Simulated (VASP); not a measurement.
Calculation: PBEsol GGA, VASP's PBE PAW potentials (set 64) (plane waves; VASP).

The input files of a VASP run:

File KPOINTS:
```
Automatic mesh
0
Gamma
9 9 6
0 0 0
```

INCAR:
```
! general
SYSTEM =MnSb
PREC   =Accurate
ENCUT  =500
LREAL  =.FALSE.   ! projection in real space or not
LASPH  =.TRUE.   ! aspherical one-centre terms

! electronic loop
EDIFF  =1E-6   ! SCF stop (eV)
NELM   =100   ! most electronic steps
ALGO   =Normal   ! blocked Davidson
LMAXMIX=4   ! l cut-off of mixed one-centre charges

! smearing
ISMEAR =1
SIGMA  =0.1   ! width (eV)

! functional
GGA    =PS   ! PBEsol

! spin
ISPIN  =2   ! spin-polarised
MAGMOM =2.8 2.8 -0.1 -0.1

! ions
IBRION =2
NSW    =40   ! most ionic steps
ISIF   =3   ! ions, shape and volume
EDIFFG =-0.02

! output
LWAVE  =.FALSE.
LCHARG =.FALSE.
LORBIT =10
```

**POSCAR**
```
MnSb
1.0
  1.9890044059  -3.4450567607   0.0000000000
  1.9890044059   3.4450567607   0.0000000000
  0.0000000000   0.0000000000   5.4379427300
Mn Sb
2 2
Cart
  0.0000000000   0.0000000000   2.7189713650
  0.0000000000   0.0000000000   5.4379427300
  1.9890044059   1.1483545503   1.3594856825
  1.9890044059  -1.1483545503   4.0784570475
```

POTCAR, in this order: Mn_pv Sb (PBE.64 set). Program: vasp_std.

Problem. What will the output report for the number of irreducible k-points (NKPTS), largest plane-wave count, number of space-group operations, FFT grid (NGX, NGY, NGZ)?

Solution. 
```json
{
  "number of irreducible k-points (NKPTS)": "48",
  "largest_plane_wave_count": "1926",
  "number_of_space_group_operations": "24",
  "FFT grid (NGX, NGY, NGZ)": "30 × 30 × 40"
}
```

The compound is MnSb in the NiAs type structure. This run relaxes it. Symmetry was kept, so distortions that lower it aren't found.
